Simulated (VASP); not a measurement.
Method: LDA (Ceperley-Alder, Perdew-Zunger) with spin-orbit coupling, VASP's LDA PAW potentials (set 64) (plane waves; VASP).

The input files of a VASP run:

**INCAR**
```
LWAVE=.FALSE.
ALGO=Normal   # blocked Davidson
SIGMA=0.1   # width (eV)
LORBIT=11   # lm-projected
GGA_COMPAT=.FALSE.
LREAL=.FALSE.   # projection in real space or not
PREC=Accurate
ENCUT=300   # plane-wave cut-off (eV)
LMAXMIX=4   # l cut-off of mixed one-centre charges
LCHARG=.FALSE.
LASPH=.TRUE.   # aspherical one-centre terms
EDIFF=1E-6   # SCF stop (eV)
ISIF=2   # forces and stress, cell fixed
LNONCOLLINEAR=.TRUE.
ISMEAR=-1
LSORBIT=.TRUE.
NELM=100   # most electronic steps
SYSTEM=YAl3
MAGMOM=12*0.0
```

### POSCAR
```
YAl3
1
    4.2044140000     0.0000000000     0.0000000000
    0.0000000000     4.2044140000     0.0000000000
    0.0000000000     0.0000000000     4.2044140000
Y Al
1 3
Direct
  0.0000000000   0.0000000000   0.0000000000
  0.0000000000   0.5000000000   0.5000000000
  0.5000000000   0.0000000000   0.5000000000
  0.5000000000   0.5000000000   0.0000000000
```

KPOINTS:
```
Automatic mesh
0
Gamma
6 6 6
0 0 0
```

POTCAR, in this order: Y_sv Al (LDA.64 set). Program: vasp_ncl.

At this cut-off the stress carries a Pulay error, which pulls relaxed volumes low.

### Question
What does the run give for the energy per atom (σ→0), pressure, band gap (on the k-mesh)?

### Answer

```yaml
energy per atom (σ→0): -5.359 eV/atom
band gap (on the k-mesh): none (metal, semimetal or under 0.01 eV)
pressure: -1.20 GPa
```

File OSZICAR:
```
...
DAV:   7    -0.214658179821E+02    0.70492E-01   -0.46886E-01  1724   0.393E+00    0.482E+00
DAV:   8    -0.214619155072E+02    0.39025E-02   -0.22264E-02  1368   0.103E+00    0.150E+00
DAV:   9    -0.214593176374E+02    0.25979E-02   -0.36726E-02  1312   0.129E+00    0.840E-01
DAV:  10    -0.214587378759E+02    0.57976E-03   -0.75600E-03  1284   0.529E-01    0.394E-01
DAV:  11    -0.214586881577E+02    0.49718E-04   -0.37980E-04  1444   0.158E-01    0.109E-01
DAV:  12    -0.214586833751E+02    0.47826E-05   -0.95900E-05  1616   0.554E-02    0.593E-02
DAV:  13    -0.214586831145E+02    0.26062E-06   -0.43607E-06  1348   0.165E-02
   1 F= -.21458683E+02 E0= -.21435719E+02  d E =-.459277E-01  mag=    -0.0000     0.0000     0.0000
```

The structure comes from a computed database's YAl3 entry (Pm-3m); how it stands against other phases isn't given here. The cell was not relaxed at this level. The run is one of a series of settings (GGA_COMPAT = .FALSE., LNONCOLLINEAR = .TRUE., LSORBIT = .TRUE., MAGMOM = 0.0 0.0 0.0 0.0 0.0 0.0 0.0 0.0 0.0 0.0 0.0 0.0, program vasp_ncl against the base run), some of them coarse on purpose.
